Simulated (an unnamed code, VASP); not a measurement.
# CsRbF2 in two plane-wave programs, part 2 of 3

Wanted: the spread between two codes on one cell, functional and k mesh. Of the first pair: The structure shown is frame 34 of the unnamed code's trajectory.

VASP 6.6.1 and the unnamed code.

So far: The structure; the unnamed code: dynamics, RPBE.

### 3. VASP: single point, RPBE, pair 1

Level of this step: RPBE; plane waves and PAW (Rb_sv, Cs_sv, F) (VASP).

The same cell, functional and mesh now go to VASP, with its own data sets.

Lines of VASP's logs that name or quote its potential files are left out.

Input file INCAR:

```
SYSTEM = CsRbF2
PREC = Accurate
ENCUT = 520
EDIFF = 1E-06
NELM = 120
ISMEAR = 0
SIGMA = 0.01
LREAL = Auto
ALGO = Normal
GGA = RP
NBANDS = 344
LORBIT = 11
LWAVE = .FALSE.
LCHARG = .FALSE.
ISIF = 2
LASPH = .TRUE.
GGA_COMPAT = .FALSE.
EFERMI = MIDGAP
NCORE = 2
```

Input file POSCAR:

```
CsRbF2
1.0
   13.4964000000      0.0000000000      0.0000000000
    0.0000000000     13.4964000000      0.0000000000
    0.0000000000      0.0000000000     13.4964000000
Rb Cs F
18 18 36
Direct
    0.6507735396      0.7342254231      0.2312468510
    0.5363652530      0.2795338016      0.9835363504
    0.2532156723      0.0973815240      0.0601567825
    0.0821478320      0.0678403130      0.2990352983
    0.7119676358      0.0774576924      0.2427388044
    0.3575768353      0.8748851546      0.3165955366
    0.5582525711      0.4185338312      0.4557882102
    0.4298553688      0.5609940429      0.3031252779
    0.1918363415      0.4991405115      0.9212308467
    0.8689354198      0.7851501141      0.6781956670
    0.2271568715      0.7137977535      0.1321463501
    0.1739723185      0.9882783557      0.5969962360
    0.0673735218      0.7544085830      0.8867920334
    0.3553317922      0.8995361726      0.7851130672
    0.9436886874      0.2800895053      0.0526658961
    0.2226149195      0.2626107703      0.4853886962
    0.2010610237      0.2386340061      0.8135725082
    0.9805281408      0.0578228268      0.7639889156
    0.2350108177      0.6325242287      0.5165970185
    0.6895690703      0.4769123618      0.1648587772
    0.7919148810      0.3462923446      0.7623736700
    0.8518271539      0.7717169023      0.0772502297
    0.4686434901      0.9173705581      0.9999036780
    0.8040588601      0.5703520939      0.4706440236
    0.3066447349      0.3020064610      0.2024613971
    0.4125840965      0.4205714116      0.6741130968
    0.0424261284      0.4605450342      0.6760914022
    0.0129738301      0.5887199550      0.2656115705
    0.5658990546      0.1643327109      0.7045656620
    0.4631605465      0.5915947956      0.0025932841
    0.4450223763      0.1409709256      0.3493301918
    0.8007913221      0.8986544560      0.4547657153
    0.8287246970      0.2148498859      0.5106176462
    0.8591772621      0.5435301266      0.9627530304
    0.7492738804      0.0227393972      0.9058786047
    0.5033712694      0.7835422779      0.5272961679
    0.3359784832      0.2220073501      0.6664295664
    0.1786254112      0.0016152455      0.8415651581
    0.2328102309      0.6495732195      0.3179440443
    0.9677395454      0.9246688006      0.5881049761
    0.4454447112      0.7248599627      0.1647920927
    0.5804214457      0.3509454373      0.8057185620
    0.6843306363      0.6450609051      0.0204202602
    0.9375018523      0.6204691621      0.7740582674
    0.2894549658      0.7244228090      0.9345158709
    0.7002756291      0.7546605021      0.5602975608
    0.1155122848      0.2254453039      0.1621098960
    0.8569766753      0.7292240894      0.2924039003
    0.2407234522      0.4949542100      0.7237781927
    0.4351012122      0.1002860022      0.1386443792
    0.5336534187      0.0146187131      0.8471296049
    0.0164117839      0.5361800184      0.4807652411
    0.4240538218      0.5642467621      0.5019708959
    0.8727512522      0.0805251771      0.3504934649
    0.2500963220      0.0732417534      0.4349678433
    0.5515322605      0.9161628286      0.3416466613
    0.3181292789      0.3281689932      0.9587371447
    0.0608680833      0.6053466109      0.0276073620
    0.3105642986      0.8280578525      0.6038795531
    0.9026184760      0.8681203877      0.8871180463
    0.7261269672      0.9333081414      0.0970777392
    0.3735440562      0.3546871758      0.3859844107
    0.0596381257      0.2475400848      0.6660887348
    0.7501111407      0.2322545271      0.9837438132
    0.4704217421      0.4217272754      0.1317462434
    0.9888118313      0.3632376041      0.8789825435
    0.6241293975      0.2222889067      0.4319448149
    0.7868913192      0.0905797101      0.7067588394
    0.8740182567      0.4335822886      0.1492546160
    0.6251222548      0.5659435109      0.3384013515
    0.7520005335      0.4128582437      0.5701075842
    0.2232224890      0.9188968910      0.1848715213
```

Input file KPOINTS:

```
Automatic mesh
0
Gamma
1 1 1
0 0 0
```

The projector-augmented-wave data sets are Rb_sv, Cs_sv and F (PBE family, release 64).

Command:

```sh
> mpirun -np 8 vasp_gam
```

Numbers of over 12 decimals in the logs are rounded to 6 here.

Output:

```text
[banner, memory and clock lines left out]
running    8 mpi-ranks, on    1 nodes
[...]
|                                                                             |
|               ----> ADVICE to this user running VASP <----                  |
|                                                                             |
|     You enforced a specific xc type in the INCAR file but a different       |
|     [... a line on the potential file left out ...]
|     I HOPE YOU KNOW WHAT YOU ARE DOING!                                     |
|                                                                             |

 LDA part: xc-table for (Slater+PW92), standard interpolation
 POSCAR, INCAR and KPOINTS ok, starting setup
[...]
entering main loop
       N       E                     dE             d eps       ncg     rms          rms(c)
DAV:   1     0.627136441705E+04    0.62714E+04   -0.30222E+05   712   0.154E+03
DAV:   2     0.396196121081E+03   -0.58752E+04   -0.57186E+04   872   0.355E+02
DAV:   3    -0.298605513177E+03   -0.69480E+03   -0.69221E+03   776   0.130E+02
DAV:   4    -0.330360017239E+03   -0.31755E+02   -0.31694E+02   880   0.234E+01
[...]
DAV:  21    -0.263645458425E+03    0.81224E-05   -0.98292E-06   768   0.792E-03    0.467E-03
DAV:  22    -0.263645457066E+03    0.13596E-05   -0.36364E-06   640   0.514E-03    0.375E-03
DAV:  23    -0.263645457030E+03    0.36103E-07   -0.26638E-06   600   0.399E-03
   1 F= -.26364546E+03 E0= -.26364546E+03  d E =0.000000E+00
```

OUTCAR, selected parts (step 3):

```text
 POSITION                                       TOTAL-FORCE (eV/Angst)
 -----------------------------------------------------------------------------------
      8.78310      9.90940      3.12100        -0.356757      0.630663      0.158348
      7.23900      3.77270     13.27420        -0.147365     -0.094020      0.165064
      3.41750      1.31430      0.81190        -0.376748     -0.380322     -0.282866
      1.10870      0.91560      4.03590        -0.181924     -0.164853     -0.109695
      9.60900      1.04540      3.27610        -0.286992     -0.044398     -0.271373
      4.82600     11.80780      4.27290        -0.124529     -0.098312     -0.157533
      7.53440      5.64870      6.15150         0.486144     -0.452955      0.190144
      5.80150      7.57140      4.09110        -0.559026     -0.016311     -0.302532
      2.58910      6.73660     12.43330         0.018257     -0.219795     -0.048563
     11.72750     10.59670      9.15320        -0.175089     -0.355251      0.625217
      3.06580      9.63370      1.78350         0.039388      0.354984     -0.210768
      2.34800     13.33820      8.05730        -0.037656     -0.176329     -0.024370
      0.90930     10.18180     11.96850         0.271734      0.064226     -0.257771
      4.79570     12.14050     10.59620        -0.519731     -0.179271     -0.366124
[...]
-----------------------------------------------------------------------------------
    total drift:                                0.002604      0.004416      0.002818

  FREE ENERGIE OF THE ION-ELECTRON SYSTEM (eV)
  ---------------------------------------------------
  free  energy   TOTEN  =      -263.6454570297 eV

  energy  without entropy=     -263.6454570297  energy(sigma->0) =     -263.64545703
```

The run ends at a pressure of 0.82 GPa, with forces up to 1.6 eV/Å.

### 4. Side by side

Known differences besides the potentials themselves: fixed occupations in the unnamed code, narrow Gaussian smearing in VASP; the cutoff is 420 eV in the unnamed code and 520 eV in VASP (PREC = Accurate, projectors in real space); the unnamed code makes its cores anew for this functional, VASP keeps those of its PBE data sets. Total energies have different zeros and are not compared.

Forces on 8 of the 72 atoms, those with the largest forces and the largest differences (eV/Å; atoms numbered as in POSCAR):

| atom | unnamed code x, y, z | VASP x, y, z |
| --- | --- | --- |
| Cs19 | -0.585, 0.032, 0.500 | -0.608, 0.039, 0.530 |
| Cs20 | -0.557, -0.496, 0.059 | -0.603, -0.497, 0.055 |
| Cs22 | 0.182, 0.820, -0.024 | 0.199, 0.815, -0.026 |
| Cs23 | 0.371, -0.255, 1.462 | 0.357, -0.282, 1.510 |
| Cs25 | -0.062, 0.785, -0.712 | -0.065, 0.783, -0.729 |
| Cs31 | 0.621, -0.363, 0.441 | 0.620, -0.373, 0.448 |
| Cs34 | 0.481, -0.540, -0.767 | 0.487, -0.552, -0.779 |
| F69 | 0.514, 0.142, 0.226 | 0.564, 0.133, 0.234 |

The forces differ by 11 meV/Å r.m.s., which is 3.9 % of the r.m.s. force of 0.287 eV/Å (both taken over all components).

### 5. The unnamed code: dynamics, RPBE

One frame of this run of dynamics is then solved in both programs, so the motion causes no difference.

The structure compared here is frame 69 of the unnamed code's trajectory.

This is the run of step 2 again, met here at its other cell.

### 6. VASP: single point, RPBE, pair 2

The same cell, functional and mesh now go to VASP, with its own data sets.

INCAR is that of step 3.

Input file POSCAR:

```
CsRbF2
1.0
   13.4964000000      0.0000000000      0.0000000000
    0.0000000000     13.4964000000      0.0000000000
    0.0000000000      0.0000000000     13.4964000000
Rb Cs F
18 18 36
Direct
    0.6455869713      0.7418570878      0.2360184938
    0.5355798583      0.2766811891      0.9814913607
    0.2495702558      0.1013677721      0.0557481995
    0.0808585993      0.0589268249      0.3050517175
    0.7163169438      0.0722711242      0.2365519694
    0.3587326991      0.8694244391      0.3161509736
    0.5608162177      0.4112578169      0.4689620936
    0.4232313802      0.5613496933      0.2974274621
    0.1983343706      0.5004742005      0.9247354850
    0.8632079666      0.7846685042      0.6815298895
    0.2351219584      0.7184286180      0.1269746006
    0.1762395898      0.9929314484      0.6001081770
    0.0759017219      0.7608102902      0.8904226312
    0.3470184642      0.8996621321      0.7817862541
    0.9376944963      0.2772813491      0.0568003319
    0.2204810172      0.2697756439      0.4871076732
    0.1990678996      0.2395601790      0.8108606740
    0.9717998874      0.0571041167      0.7621069322
    0.2285424261      0.6338356895      0.5106991494
    0.6882576094      0.4743264871      0.1640215168
    0.7857132272      0.3400017783      0.7590913132
    0.8494783794      0.7782223408      0.0819700068
    0.4728890667      0.9148587772      0.0068610889
    0.8065261848      0.5645505468      0.4707773925
    0.3074079014      0.3156323168      0.2014240835
    0.4184745562      0.4217643223      0.6806259447
    0.0326235144      0.4616268042      0.6767286091
    0.0066906731      0.5836593462      0.2684493643
    0.5678699505      0.1599611748      0.6966524407
    0.4634346937      0.5952994873      0.9998666311
    0.4452002015      0.1402299873      0.3591031683
    0.8034809282      0.8998029104      0.4444740820
    0.8314587594      0.2121084141      0.5074760677
    0.8641860052      0.5415814588      0.9580777096
    0.7500296375      0.0207536825      0.9128656531
    0.5115808660      0.7769701550      0.5325420112
    0.3328146765      0.2067143831      0.6502326546
    0.1998458848      0.9987552236      0.8408390386
    0.2403752112      0.6583755668      0.3026362586
    0.9718295249      0.9241575531      0.6170830740
    0.4473859696      0.7283497822      0.1612429981
    0.5765833852      0.3538350968      0.8103197890
    0.6790625648      0.6608873477      0.0330384399
    0.9407767997      0.6305014671      0.7736507513
    0.2989315669      0.7501259595      0.9332044101
    0.7015426336      0.7613734033      0.5667807712
    0.1144008773      0.1970006817      0.1671408672
    0.8475074835      0.7461841676      0.2842535787
    0.2456136451      0.4990812365      0.7376115112
    0.4271805815      0.0881642512      0.1349396876
    0.5364912125      0.0053273466      0.8350374915
    0.0261328947      0.5348907857      0.4675987671
    0.4305296227      0.5641874870      0.5013929640
    0.8933197001      0.0876381850      0.3200112623
    0.2378930678      0.0791396224      0.4269953469
    0.5462715984      0.9370276518      0.3439213420
    0.3174327969      0.3247310394      0.9571441273
    0.0682033728      0.6167718799      0.0222429685
    0.2985462790      0.8347262974      0.6115704929
    0.9154663466      0.8621113778      0.8597477846
    0.7295797398      0.9331673631      0.1093624967
    0.3669126582      0.3680018375      0.3919193266
    0.0692629146      0.2277570315      0.6507957678
    0.7469251060      0.2409605524      0.9879152959
    0.4809578851      0.4273139504      0.1196911769
    0.9864186005      0.3672831274      0.8954610118
    0.6395186865      0.2033579325      0.4225941733
    0.7716428085      0.0894312557      0.6911102220
    0.8831392075      0.4428958833      0.1498473667
    0.6237070626      0.5759461782      0.3452031653
    0.7479920571      0.4028111200      0.5733973504
    0.2127974867      0.9193710916      0.1740834593
```

KPOINTS is that of step 3.

Command:

```sh
> mpirun -np 8 vasp_gam
```

Output:

```text
[banner, memory and clock lines left out]
running    8 mpi-ranks, on    1 nodes
[...]
[... a notice as in an earlier step ...]

 LDA part: xc-table for (Slater+PW92), standard interpolation
 POSCAR, INCAR and KPOINTS ok, starting setup
[...]
entering main loop
       N       E                     dE             d eps       ncg     rms          rms(c)
DAV:   1     0.628528599746E+04    0.62853E+04   -0.30190E+05   712   0.154E+03
DAV:   2     0.408498692579E+03   -0.58768E+04   -0.57075E+04   880   0.354E+02
DAV:   3    -0.301774842896E+03   -0.71027E+03   -0.70765E+03   776   0.130E+02
DAV:   4    -0.331070059966E+03   -0.29295E+02   -0.29238E+02   880   0.238E+01
[...]
DAV:  21    -0.264353796988E+03    0.33036E-05   -0.75458E-06   712   0.672E-03    0.514E-03
DAV:  22    -0.264353795081E+03    0.19066E-05   -0.43454E-06   616   0.534E-03    0.268E-03
DAV:  23    -0.264353795497E+03   -0.41622E-06   -0.19930E-06   528   0.317E-03
   1 F= -.26435380E+03 E0= -.26435380E+03  d E =0.000000E+00
```

OUTCAR, selected parts (step 6):

```text
 POSITION                                       TOTAL-FORCE (eV/Angst)
 -----------------------------------------------------------------------------------
      8.71310     10.01240      3.18540        -0.355642      0.506143     -0.031711
      7.22840      3.73420     13.24660        -0.229499     -0.172076      0.253197
      3.36830      1.36810      0.75240        -0.338648     -0.585022     -0.238917
      1.09130      0.79530      4.11710         0.204416     -0.301454     -0.366990
      9.66770      0.97540      3.19260        -0.307583      0.371922      0.135251
      4.84160     11.73410      4.26690        -0.354077      0.149664     -0.391825
      7.56900      5.55050      6.32930         0.289844     -0.153634     -0.349940
      5.71210      7.57620      4.01420        -0.108630     -0.055978      0.032176
      2.67680      6.75460     12.48060        -0.110343     -0.184776      0.136008
     11.65020     10.59020      9.19820        -0.110737     -0.220679      0.553045
      3.17330      9.69620      1.71370        -0.214161      0.594376     -0.603832
      2.37860     13.40100      8.09930        -0.079336      0.116185     -0.034184
      1.02440     10.26820     12.01750         0.396778      0.245035     -0.420009
      4.68350     12.14220     10.55130         0.231093     -0.234129      0.213431
[...]
-----------------------------------------------------------------------------------
    total drift:                                0.001074     -0.001407      0.006398

  FREE ENERGIE OF THE ION-ELECTRON SYSTEM (eV)
  ---------------------------------------------------
  free  energy   TOTEN  =      -264.3537954971 eV

  energy  without entropy=     -264.3537954971  energy(sigma->0) =     -264.35379550
```

The run ends at a pressure of 0.71 GPa, with forces up to 0.87 eV/Å.

### 7. Side by side

Forces on 9 of the 72 atoms, those with the largest forces and the largest differences (eV/Å; atoms numbered as in POSCAR):

| atom | unnamed code x, y, z | VASP x, y, z |
| --- | --- | --- |
| Rb11 | -0.208, 0.591, -0.588 | -0.214, 0.594, -0.604 |
| Cs21 | -0.081, -0.175, 0.726 | -0.066, -0.185, 0.749 |
| Cs22 | 0.485, 0.397, -0.362 | 0.514, 0.388, -0.384 |
| Cs23 | 0.082, -0.128, 0.754 | 0.079, -0.144, 0.773 |
| Cs36 | -0.249, -0.093, 0.076 | -0.285, -0.089, 0.067 |
| F38 | -0.446, 0.575, 0.019 | -0.462, 0.585, 0.027 |
| F40 | 0.406, 0.322, -0.526 | 0.415, 0.329, -0.539 |
| F60 | -0.351, 0.560, 0.360 | -0.360, 0.570, 0.365 |
| F69 | 0.217, 0.160, 0.226 | 0.248, 0.150, 0.233 |

The forces differ by 10 meV/Å r.m.s., which is 3.8 % of the r.m.s. force of 0.265 eV/Å (both taken over all components).

### 8. The unnamed code: dynamics, RPBE

One frame of this run of dynamics is then solved in both programs, so the motion causes no difference.

The structure compared here is frame 103 of the unnamed code's trajectory.

This is the run of step 2 again, met here at its other cell.

(Part 2 of 3 ends here.)

[Lines on the potential files, build, host, timing and source positions are cut from VASP's logs without a mark.]

[Logs are printed without paths, hosts, clocks, repeated set-up lines and the standing remarks that a program may print on its own settings, such as how far it seeks lower states.]

[Hosts, paths, dates, database ids (printed as entryN), source tags and the programs' standing remarks are cut or masked in the printed files.]

[VASP runs that did not converge can be left out without a line of their own.]
